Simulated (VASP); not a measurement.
Here is the system:

```yaml
crystal:
  lattice:
    - [2.06047, -3.61002, 0.00000]
    - [2.06047, 3.61002, 0.00000]
    - [0.00000, 0.00000, 5.90046]
  atoms:
    - { symbol: Mn, position: [0.00000, 0.00000, 0.50000], spin: 3.6 }
    - { symbol: Mn, position: [0.00000, 0.00000, 0.00000], spin: 3.6 }
    - { symbol: Sb, position: [0.33333, 0.66667, 0.25000] }
    - { symbol: Sb, position: [0.67695, 0.34362, 0.75000] }
```

Level of theory: PBE GGA + U (Dudarev), VASP's PBE PAW potentials (set 64) (plane waves; VASP 6.6.1). Run with 400 eV cut-off, 8×8×5 Γ-centred mesh, first-order Methfessel-Paxton smearing of 0.10 eV, potentials Mn_pv Sb, U − J: Mn 4.00 eV.

The moments were started parallel, and other spin orders were not tried in this run. Unless said otherwise, spin-orbit coupling is left out, though it shifts the bands of the heavy elements here.

Predict the cell moment, energy per atom (σ→0), pressure, largest force, band gap (on the k-mesh) with the smallest direct gap where there is one.

```json
{
 "band gap (on the k-mesh)": "none (metal, semimetal or under 0.01 eV)",
 "cell_moment": "8.07 μB",
 "energy per atom (σ→0)": "-5.575 eV/atom",
 "pressure": "5.89 GPa",
 "largest_force": "0.01062 Ry/bohr"
}
```

Give the moment on each site (PAW-sphere projection).

```json
[
 {"site": "Mn1", "moment (μB)": "4.22"},
 {"site": "Mn2", "moment (μB)": "4.22"},
 {"site": "Sb3", "moment (μB)": "-0.20"},
 {"site": "Sb4", "moment (μB)": "-0.20"}
]
```

The compound is MnSb in the NiAs type structure. The cell was not relaxed at this level, atoms are displaced from their ideal sites. The run is one of a series of settings (LDAU = .TRUE., LDAUJ = 0 0, LDAUL = 2 -1, LDAUTYPE = 2, LDAUU = 4.0 0 against the base run), some of them coarse on purpose.
